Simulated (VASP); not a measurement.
Energy against volume of NbN (rock salt). Level of theory: PW91 GGA, VASP's PBE PAW potentials (set 64) (plane waves; VASP). Numerical set-up: 520 eV cut-off, 14×14×14 Γ-centred mesh, first-order Methfessel-Paxton smearing of 0.10 eV, potentials Nb_sv N.

```
V (Å³/atom)  E (eV/atom)
-----------  -----------
10.168         -10.24270
10.493         -10.27510
10.817         -10.28543
11.142         -10.27700
```

**Question.** Fit these four points and predict the energy of the run at 11.466 Å³/atom.

**Answer.** A cubic in V^(−2/3), the third-order Birch-Murnaghan form, passes through the four points with V0 = 10.83 Å³/atom and B0 = 307 GPa, and gives -10.2526 eV/atom there. The run gave -10.2526 eV/atom, -0.0 meV/atom from the fit; all five points give B0 = 307 GPa.

The compound is NbN in the rock salt structure, the cubic δ form, which competes with hexagonal ones. It was relaxed first.
